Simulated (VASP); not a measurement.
All values below come from PBEsol GGA, VASP's PBE PAW potentials (set 64) (plane waves; VASP 6.6.1).

Input for VASP

KPOINTS:
```
K-points
0
gamma
  9 9 9
0 0 0
```

**INCAR**
```
SYSTEM = Mg2Sn
PREC = Accurate
ENCUT = 500
EDIFF = 1E-6
NELM = 100
ALGO = Normal
LREAL = .FALSE.
LASPH = .TRUE.
ISMEAR = 1
SIGMA = 0.1
GGA = PS
LMAXMIX = 4
LWAVE = .FALSE.
LCHARG = .FALSE.
IBRION = 2
ISIF = 3
NSW = 40
EDIFFG = -0.02
PSTRESS = 300
```

**POSCAR**
```
Mg2Sn
1
    0.0000000000     3.0894612531     3.0894612531
    3.0894612531     0.0000000000     3.0894612531
    3.0894612531     3.0894612531     0.0000000000
Mg Sn
2 1
Direct
  0.2500000000   0.2500000000   0.2500000000
  0.7500000000   0.7500000000   0.7500000000
  0.0000000000   0.0000000000   0.0000000000
```

POTCAR, in this order: Mg Sn_d (PBE.64 set). Program: vasp_std.

Energy and stress use the plane-wave basis of the starting cell. Unless said otherwise, spin-orbit coupling is left out, though it shifts the bands of the heavy elements here.

Problem. Predict the energy per atom (σ→0), volume per atom, band gap (on the k-mesh).

Solution. 
```yaml
energy per atom (σ→0): -2265 meV/atom
band gap (on the k-mesh): none (metal, semimetal or under 0.01 eV)
volume_per_atom: 18.22 Å³/atom
```

File OSZICAR:
```
...
   3 F= 0.34369885E+01 E0= 0.34370550E+01  d E =-.145914E+00
       N       E                     dE             d eps       ncg     rms          rms(c)
DAV:   1    -0.679632882935E+01    0.17824E-01   -0.10744E-02  1150   0.189E+00    0.125E-01
DAV:   2    -0.679585981404E+01    0.46902E-03   -0.86170E-04  1080   0.545E-01    0.531E-02
DAV:   3    -0.679577292599E+01    0.86888E-04   -0.21171E-04  1213   0.254E-01    0.118E-02
DAV:   4    -0.679576821696E+01    0.47090E-05   -0.11180E-05   970   0.353E-02    0.306E-03
DAV:   5    -0.679576802001E+01    0.19695E-06   -0.34901E-07   485   0.733E-03
   4 F= 0.34368700E+01 E0= 0.34369416E+01  d E =-.146032E+00
```

The compound is Mg2Sn in the antifluorite structure. This run relaxes it under an external pressure of 30 GPa, so F and E0 in OSZICAR include the pressure–volume term, while the energy per atom above leaves it out. Symmetry was kept, so distortions that lower it aren't found. Real Mg2Sn changes to other phases under pressure, so antifluorite at 30 GPa is hypothetical.
